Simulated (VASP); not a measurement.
Given:

```yaml
crystal:
  lattice:
    - [1.52766, -2.60274, 0.00000]
    - [1.52766, 2.60274, 0.00000]
    - [0.00000, 0.00000, 3.17896]
  atoms:
    - { symbol: Ti, position: [0.00000, 0.00000, 0.00000] }
    - { symbol: B, position: [0.33333, 0.66667, 0.50000] }
    - { symbol: B, position: [0.68553, 0.35219, 0.50000] }
```

Level of theory: PBE GGA, VASP's PBE PAW potentials (set 64) (plane waves; VASP). Settings: 520 eV cut-off, 10×10×9 Γ-centred mesh, first-order Methfessel-Paxton smearing of 0.10 eV, potentials Ti_sv B.

Problem. What does the run give for the energy per atom (σ→0), pressure, largest force, band gap (on the k-mesh) with the smallest direct gap where there is one?

Solution. 
```yaml
band gap (on the k-mesh): none (metal, semimetal or under 0.01 eV)
energy per atom (σ→0): -8.126 eV/atom
pressure: 4.29 GPa
largest_force: 0.04178 Ry/bohr
```

The absolute energy has meaning only against runs of the same code, potentials and settings.

The compound is TiB2 in the AlB2 type structure. The cell was not relaxed at this level, atoms are displaced from their ideal sites.
